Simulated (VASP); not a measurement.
```
Cr
1.0
    2.83820     0.00000     0.00000
    0.00000     2.83820     0.00000
    0.00000     0.00000     2.83820
Cr
2
Cartesian
  0.00000   0.00000   0.00000
  1.41910   1.41910   1.41910
```
Starting moments (μB, in the order of the record's atoms Cr Cr): 0.9 -0.9.

Computed with PBE GGA with D4 dispersion, VASP's PBE PAW potentials (set 64) (plane waves; VASP). Settings: 520 eV cut-off, 14×14×14 Γ-centred mesh, tetrahedra with Blöchl corrections, potentials Cr_pv.

### Question
Tabulate the total density of states (states/eV per cell) against energy (eV; zero at the valence-band maximum or, without a gap, the Fermi level).

### Answer

```json
[
 {"E (eV)": "-9.94", "DOS (states/eV)": "0.00"},
 {"E (eV)": "-9.36", "DOS (states/eV)": "0.00"},
 {"E (eV)": "-8.79", "DOS (states/eV)": "0.00"},
 {"E (eV)": "-8.22", "DOS (states/eV)": "0.00"},
 {"E (eV)": "-7.74", "DOS (states/eV)": "0.02"},
 {"E (eV)": "-7.17", "DOS (states/eV)": "0.10"},
 {"E (eV)": "-6.59", "DOS (states/eV)": "0.16"},
 {"E (eV)": "-6.02", "DOS (states/eV)": "0.22"},
 {"E (eV)": "-5.45", "DOS (states/eV)": "0.30"},
 {"E (eV)": "-4.97", "DOS (states/eV)": "0.41"},
 {"E (eV)": "-4.39", "DOS (states/eV)": "1.32"},
 {"E (eV)": "-3.82", "DOS (states/eV)": "2.12"},
 {"E (eV)": "-3.25", "DOS (states/eV)": "2.36"},
 {"E (eV)": "-2.67", "DOS (states/eV)": "1.39"},
 {"E (eV)": "-2.10", "DOS (states/eV)": "3.27"},
 {"E (eV)": "-1.53", "DOS (states/eV)": "3.50"},
 {"E (eV)": "-1.05", "DOS (states/eV)": "3.53"},
 {"E (eV)": "-0.47", "DOS (states/eV)": "1.25"},
 {"E (eV)": "0.10", "DOS (states/eV)": "0.65"},
 {"E (eV)": "0.67", "DOS (states/eV)": "3.22"},
 {"E (eV)": "1.25", "DOS (states/eV)": "5.98"},
 {"E (eV)": "1.72", "DOS (states/eV)": "3.12"}
]
```
Only 16 bands were computed, so the table stops here: higher states are missing, and the last value may already be too low.
Within 2 eV below the Fermi level the largest weight inside VASP's projection spheres is Cr d.

The compound is Cr in the bcc, AFM order structure. It was relaxed first.
